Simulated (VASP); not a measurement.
**SrTl: elastic constants with LDA**

The system is SrTl.

```
Sr Tl
1.0
     4.03200    0.00000    0.00000
     0.00000    4.03200    0.00000
     0.00000    0.00000    4.03200
Sr Tl
1 1
Direct
  0.00000 0.00000 0.00000
  0.50000 0.50000 0.50000
```

```json
{
  "Program": "VASP 6.6.1",
  "Task": "elastic constants",
  "Functional": "LDA",
  "Potentials or basis": "VASP PAW LDA potentials, release 64 (Sr_sv, Tl_d)",
  "Cutoff": "600 eV",
  "k mesh": "5 × 5 × 5",
  "Occupations": "fermi-dirac, width 0.05 eV",
  "Spin": "no spin polarisation",
  "Dipole correction": "no",
  "Ions in elastic constants": "relaxed",
  "Further INCAR settings": "ALGO = Normal; EDIFF = 1e-08; NBANDS = 18; IBRION = 6; POTIM = 0.015; NSW = 1; ISIF = 3"
}
```

* Elastic constants C11, C12, C44: 0, 39, 18 GPa
* Voigt bulk modulus: 26 GPa
* Highest phonon frequency at Γ, LO-TO splitting left out: 77 cm⁻¹

Phonon frequencies in cm⁻¹ (negative: imaginary):
```csv
q point,frequencies
"(0.000, 0.000, 0.000)",0 0 0 77 77 77
```

Elastic tensor in Voigt notation (GPa, in the Cartesian axes of the cell as first typed):
```
 0 39 39  0  0  0
39  0 39  0  0  0
39 39  0  0  0  0
 0  0  0 18  0  0
 0  0  0  0 18  0
 0  0  0  0  0 18
```

Clamped-ion elastic tensor (GPa):
```
 0 39 39  0  0  0
39  0 39  0  0  0
39 39  0  0  0  0
 0  0  0 18  0  0
 0  0  0  0 18  0
 0  0  0  0  0 18
```

It took 120 s on 1 thread of AMD EPYC 9R45 96-Core Processor (Zen 5), on a shared host, peak memory 0.22 GiB.

On the elastic constants: the cell is under a tension of 1.1 GPa (a pressure of −1.1 GPa), the mean of the first three numbers on OUTCAR's first "in kB" line. By the convention of its IBRION = 6 tables, VASP leaves the pressure out of the nine constants of the upper-left block (C11, C12, …, C33). The slopes of stress against strain, which give the moduli and decide stability, include it. So 1.1 GPa was taken from those nine, and the others, such as C44, are unchanged. That makes C11 0 GPa in place of 1, and the Voigt bulk modulus 26 GPa in place of 27.

Caveat: the cell is under stress, which shifts elastic constants; the elastic tensor has a negative eigenvalue, so either the cell is unstable as it stands or the mesh is too thin. Spin-orbit coupling is left out, which matters for the levels of Tl.
